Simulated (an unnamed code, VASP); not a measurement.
# Si3H (H-terminated Si(111)) in two plane-wave programs, part 2 of 2

One calculation is typed for both programs; each brings its own data sets and cutoff. How far apart do they land?  The structure shown is the end of the VASP relaxation below.

VASP 6.6.1 and the unnamed code.

So far: The starting structure; VASP: relaxation, PBE; the unnamed code: single point, PBE; Differences.

## (5) the unnamed code: band structure, PBE

Level of this step: the unnamed code beside VASP: Kohn-Sham DFT, plane waves, PBE (unnamed code).

Levels along a path test the potential and the projectors away from the mesh points.

Contents of input.yaml:

```yaml
crystal:
  lattice:
    - [3.8669468306, 0.0, 0.0]
    - [1.9334734153, 3.3488741904, 0.0]
    - [0.0, 0.0, 26.0440349481]
  atoms:
    - { symbol: Si, position: [0.0, 0.0, 0.3644563621] }
    - { symbol: Si, position: [0.33333333, 0.33333333, 0.393814284] }
    - { symbol: Si, position: [0.33333333, 0.33333333, 0.4847459216] }
    - { symbol: Si, position: [0.66666667, 0.66666667, 0.5152540784] }
    - { symbol: Si, position: [0.66666667, 0.66666667, 0.606185716] }
    - { symbol: Si, position: [0.0, 0.0, 0.6355436379] }
    - { symbol: H, position: [0.0, 0.0, 0.3065824226] }
    - { symbol: H, position: [0.0, 0.0, 0.6934175774] }
hamiltonian:
  xc: pbe
  pseudopotentials: { kind: paw }
kpoints:
  mp_grid: { grid: [9, 9, 1] }
  band_path:
    path:
      - [0.0, 0.0, 0.0]
      - [0.0, -0.03846, 0.0]
      - [0.0, -0.07692, 0.0]
      - [0.0, -0.15385, 0.0]
      - [0.0, -0.19231, 0.0]
      - [0.0, -0.26923, 0.0]
      - [0.0, -0.30769, 0.0]
      - [0.0, -0.34615, 0.0]
      - [0.0, -0.42308, 0.0]
      - [0.0, -0.46154, 0.0]
      - [0.0, -0.5, 0.0]
      - [0.02564, -0.48718, 0.0]
      - [0.05128, -0.47436, 0.0]
      - [0.10256, -0.44872, 0.0]
      - [0.12821, -0.4359, 0.0]
      - [0.17949, -0.41026, 0.0]
      - [0.20513, -0.39744, 0.0]
      - [0.25641, -0.37179, 0.0]
      - [0.28205, -0.35897, 0.0]
      - [0.30769, -0.34615, 0.0]
      - [0.33333, -0.33333, 0.0]
      - [0.30769, -0.30769, 0.0]
      - [0.25641, -0.25641, 0.0]
      - [0.23077, -0.23077, 0.0]
      - [0.20513, -0.20513, 0.0]
      - [0.15385, -0.15385, 0.0]
      - [0.12821, -0.12821, 0.0]
      - [0.07692, -0.07692, 0.0]
      - [0.05128, -0.05128, 0.0]
      - [0.0, 0.0, 0.0]
    npoints: 1
scf:
  occupations: { method: gaussian, width: 0.03 }
  n_extra_bands: 10
efield:
  axis: 3
  dipole_correction: true
  ramp_width: 0.04
output:
  forces: true
  eigenvalues: true
  write_density: true
  write_potential: true
  elf: true
  volumetric_format: npy
```

The run is started by

```sh
$ dft run input.yaml --threads 4 --pin off --max-ram 9216MiB --backend cpu --events-out ev --progress --plain --runs-dir out
```

Numbers of over 12 decimals in the logs are rounded to 6 here.

The program printed:

```text
[...]
Crystal: 8 atoms, lattice volume = 337.268 Å³
Basis set: ecut = 420 eV, 6663 PW (Γ), exchange–correlation on 54×54×360 points (8 copies of the dense FFT grid, shifted against one another)
Bands: 23, of which v1, the nominal top of the filled ones, is band 13 counted from 1 (12 counted from 0)
Symmetry: 6 space group operations
[...]
k-point 1: bands = [... 9 lower, -1.8854, -1.7518, -1.5414, -1.0214, 1.5768, 1.6412, 2.0338, 2.3482, ... 6 higher]
  k-point 2: bands = [... 9 lower, -2.5405, -2.0678, -2.0347, -1.4493, 0.9407, 1.3930, 1.8729, 2.6616, ... 6 higher]
  k-point 11: bands = [... 9 lower, -4.3524, -3.7489, -3.0255, -3.0254, 1.6593, 1.7993, 1.7993, 3.7306, ... 6 higher]
[key lines of the parts left out:]
SCF converged after 9 iterations
Free energy (F): -3846.430571 eV
Fermi energy:    -0.262877 eV
Dipole field:    D = -0.000007 V/Å  (p = -0.000012 e·Å, saw-weighted, corrected)
Work function:   Φ+ = 4.2532 eV   Φ− = 4.2531 eV
```

The job ended after 6 s (4 threads of Arm Neoverse V1, shared host; peak memory 0.59 GiB; 23 s of CPU time).

## (6) VASP: band structure, PBE

The same cell, functional, mesh and smearing now go to VASP, with its own data sets and cutoff.

Contents of INCAR:

```
SYSTEM = Si3H
PREC = Normal
ENCUT = 320
EDIFF = 1E-06
NELM = 120
ISMEAR = 0
SIGMA = 0.03
LREAL = .FALSE.
ALGO = Fast
GGA = PE
NBANDS = 21
LORBIT = 11
LWAVE = .FALSE.
LCHARG = .TRUE.
KPAR = 4
IDIPOL = 3
LDIPOL = .TRUE.
DIPOL = 0.5 0.5 0.5
LVHAR = .TRUE.
LVACPOTAV = .TRUE.
NEDOS = 1500
```

Contents of POSCAR:

```
Si3H
1.0
    3.8669468306      0.0000000000      0.0000000000
    1.9334734153      3.3488741904      0.0000000000
    0.0000000000      0.0000000000     26.0440349481
Si H
6 2
Direct
    0.0000000000      0.0000000000      0.3644563621
    0.3333333300      0.3333333300      0.3938142840
    0.3333333300      0.3333333300      0.4847459216
    0.6666666700      0.6666666700      0.5152540784
    0.6666666700      0.6666666700      0.6061857160
    0.0000000000      0.0000000000      0.6355436379
    0.0000000000      0.0000000000      0.3065824226
    0.0000000000      0.0000000000      0.6934175774
```

Contents of KPOINTS:

```
Automatic mesh
0
Gamma
9 9 1
0 0 0
```

Contents of KPOINTS_OPT:

```
Line mode
14
Line-mode
Reciprocal
  0.00000000   0.00000000   0.00000000 GAMMA
  0.00000000  -0.50000000   0.00000000 M

  0.00000000  -0.50000000   0.00000000 M
  0.33333333  -0.33333333   0.00000000 K

  0.33333333  -0.33333333   0.00000000 K
  0.00000000   0.00000000   0.00000000 GAMMA
```

Potentials, in the order of the species: Si and H (PBE family, release 64).

The run is started by

```sh
$ mpirun -np 4 vasp_std
```

The program printed:

```text
[... set-up lines as in an earlier step ...]
 entering main loop
       N       E                     dE             d eps       ncg     rms          rms(c)
DAV:   1     0.865121306813E+02    0.86512E+02   -0.67623E+03   504   0.614E+02
DAV:   2    -0.322802037402E+02   -0.11879E+03   -0.11631E+03   735   0.141E+02
DAV:   3    -0.399978259573E+02   -0.77176E+01   -0.76524E+01   607   0.375E+01
DAV:   4    -0.402135890019E+02   -0.21576E+00   -0.21556E+00   812   0.782E+00
[...]
RMM:  20    -0.391136262655E+02   -0.45063E-05   -0.34840E-07   423   0.240E-03    0.365E-04
RMM:  21    -0.391136303725E+02   -0.41070E-05   -0.14587E-07   369   0.168E-03    0.378E-04
RMM:  22    -0.391136307268E+02   -0.35430E-06   -0.30274E-08   235   0.125E-03
 -----------------------------------------------------------------------------
|                                                                             |
|           W    W    AA    RRRRR   N    N  II  N    N   GGGG   !!!           |
|           W    W   A  A   R    R  NN   N  II  NN   N  G    G  !!!           |
[...]
1 F= -.39113631E+02 E0= -.39113631E+02  d E =-.865389E-11
 Start KPOINTS_OPT (optional k-point list driver)
k-point batch [1-12\42]
       N       E                     dE             ncg
DAV:   1    -0.320778220947E+03   -0.31214E+04      504
DAV:   2    -0.159581674038E+04   -0.12750E+04      725
DAV:   3    -0.169459833006E+04   -0.98782E+02      620
DAV:   4    -0.169765789383E+04   -0.30596E+01      841
DAV:   5    -0.169768601844E+04   -0.28125E-01      777
DAV:   6    -0.169768708239E+04   -0.10639E-02      849
DAV:   7    -0.169768715255E+04   -0.70157E-04      761
DAV:   8    -0.169768715752E+04   -0.49745E-05      753
DAV:   9    -0.169768715801E+04   -0.48421E-06      534
[...]
k-point batch [37-42\42]
       N       E                     dE             ncg
DAV:   1     0.277831441099E+04   -0.48728E+03      252
DAV:   2     0.215458684713E+04   -0.62373E+03      372
DAV:   3     0.210189949797E+04   -0.52687E+02      313
DAV:   4     0.210025250766E+04   -0.16470E+01      432
DAV:   5     0.210022600202E+04   -0.26506E-01      404
DAV:   6     0.210022541578E+04   -0.58623E-03      456
DAV:   7     0.210022538146E+04   -0.34326E-04      390
DAV:   8     0.210022537752E+04   -0.39405E-05      448
DAV:   9     0.210022537738E+04   -0.13242E-06      294
```

Parts of OUTCAR (step 6):

```text
  Total       -0.1868480     -0.1868480     -0.6690824      0.0000000     -0.0000000      0.0000000
  in kB       -0.8876133     -0.8876133     -3.1784463      0.0000000     -0.0000000      0.0000000
  external PRESSURE =      -1.6512243 kB  Pullay stress =       0.0000000 kB

 POSITION                                       TOTAL-FORCE (eV/Angst)
 -----------------------------------------------------------------------------------
      0.00000      0.00000      9.49191        -0.000000      0.000000      0.000358
      1.93347      1.11629     10.25651        -0.000000      0.000000      0.012610
      1.93347      1.11629     12.62474         0.000000     -0.000000     -0.001771
      3.86695      2.23258     13.41930         0.000000     -0.000000      0.001771
      3.86695      2.23258     15.78752        -0.000000      0.000000     -0.012610
      0.00000      0.00000     16.55212        -0.000000      0.000000     -0.000358
      0.00000      0.00000      7.98464        -0.000000     -0.000000      0.028924
      0.00000      0.00000     18.05939         0.000000      0.000000     -0.028924
 -----------------------------------------------------------------------------------
    total drift:                                0.000000     -0.000000      0.000000

  FREE ENERGIE OF THE ION-ELECTRON SYSTEM (eV)
  ---------------------------------------------------
  free  energy   TOTEN  =       -39.1136307268 eV

  energy  without entropy=      -39.1136307268  energy(sigma->0) =      -39.11363073

[... 2 parts as in an earlier step ...]

[... 1 further part left out ...]
[key lines of the parts left out:]
E-fermi :  -0.8675
```

## (7) Side by side

The two programs side by side:

```
                     quantity  unnamed  VASP  difference
gap over the path points (eV)   1.148  1.153      -0.004
```

Levels at points of the path, from each program's valence-band top (eV; 4 filled, then empty):

```
k (reciprocal lattice)                                 unnamed                                    VASP
     0.000 0.000 0.000    -0.46 -0.46 0.00 0.00 1.76 2.12 2.57    -0.46 -0.46 0.00 0.00 1.77 2.12 2.58
    0.000 -0.038 0.000  -0.60 -0.49 -0.14 -0.02 1.91 2.25 2.66  -0.60 -0.49 -0.14 -0.02 1.91 2.26 2.66
    0.000 -0.077 0.000  -0.91 -0.58 -0.50 -0.09 2.22 2.50 2.74  -0.91 -0.58 -0.50 -0.09 2.22 2.51 2.75
    0.000 -0.154 0.000  -1.37 -1.11 -0.89 -0.34 2.19 2.47 2.92  -1.36 -1.11 -0.89 -0.34 2.20 2.47 2.92
    0.000 -0.192 0.000  -1.56 -1.17 -1.06 -0.49 1.95 2.34 2.82  -1.56 -1.17 -1.06 -0.49 1.96 2.35 2.82
    0.000 -0.269 0.000  -1.91 -1.40 -1.34 -0.80 1.54 2.07 2.54  -1.91 -1.40 -1.34 -0.80 1.54 2.07 2.55
    0.000 -0.308 0.000  -2.06 -1.54 -1.45 -0.93 1.38 1.96 2.42  -2.06 -1.54 -1.44 -0.93 1.39 1.97 2.42
    0.000 -0.346 0.000  -2.19 -1.66 -1.55 -1.04 1.27 1.89 2.32  -2.19 -1.66 -1.55 -1.04 1.27 1.89 2.32
    0.000 -0.423 0.000  -2.36 -1.83 -1.73 -1.20 1.16 1.80 2.02  -2.36 -1.83 -1.72 -1.20 1.16 1.80 2.02
    0.000 -0.462 0.000  -2.40 -1.87 -1.77 -1.25 1.15 1.78 1.86  -2.40 -1.87 -1.77 -1.24 1.15 1.78 1.87
```

At this near-relaxed geometry the largest component of a force difference is 11 meV/Å. Among the levels compared (up to four filled and three empty ones at each point), filled levels agree within 8 meV and empty ones within 8 meV.

## (8) Results

| Quantity | Value |
| --- | --- |
| difference in gap on the k mesh (single point, PBE) | -0.0046 eV |
| difference in gap over the path points (band structure, PBE) | -0.0043 eV |

**Reading.** The difference in gap on the k mesh is -0.0046 eV (single point, PBE), within the 0.08 eV picked in this series as the mark of a large difference. How closely two codes agree says nothing of how well the functional describes the real material.

[Lines on the potential files, build, host, timing and source positions are cut from VASP's logs without a mark.]

[Logs are printed without paths, hosts, clocks, repeated set-up lines and the standing remarks that a program may print on its own settings, such as how far it seeks lower states.]

[Hosts, paths, dates, database ids (printed as entryN), source tags and the programs' standing remarks are cut or masked in the printed files.]
